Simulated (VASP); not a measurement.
A cell of Mg2Ge (antifluorite) near equilibrium:

```xyz
3
Lattice="0.0000 3.2035 3.2035 3.2035 0.0000 3.2035 3.2035 3.2035 0.0000" Properties=species:S:1:pos:R:3 pbc="T T T"
Mg     1.6017     1.6017     1.6017
Mg     4.8052     4.8052     4.8052
Ge     0.0000     3.2035     3.2035
```

Computed with PBE GGA, VASP's PBE PAW potentials (set 64) (plane waves; VASP 6.6.1).

```
run               ΔE (meV/atom)    σxx    σyy    σzz  largest shear component, with its sign (GPa)  gap (eV)
----------------  -------------  -----  -----  -----  --------------------------------------------  --------
as it is                    0.0   0.08   0.08   0.08                                          0.00      0.15
after one change           13.8  -3.34  -3.34  -1.05                                          0.00      0.04
```
Stress is in GPa, positive when the cell is compressed; gaps are those on the k-mesh, and 0.00 means metallic.

### Question
Name the change that produced these shifts.
(A) uniaxial strain of -4.0 % along z
(B) biaxial strain of +0.5 % in the xz plane
(C) biaxial strain of +3.0 % in the xy plane
(D) shear strain γ_xy = -2.0 %

### Answer
C, biaxial strain of +3.0 % in the xy plane

The compound is Mg2Ge in the antifluorite structure.
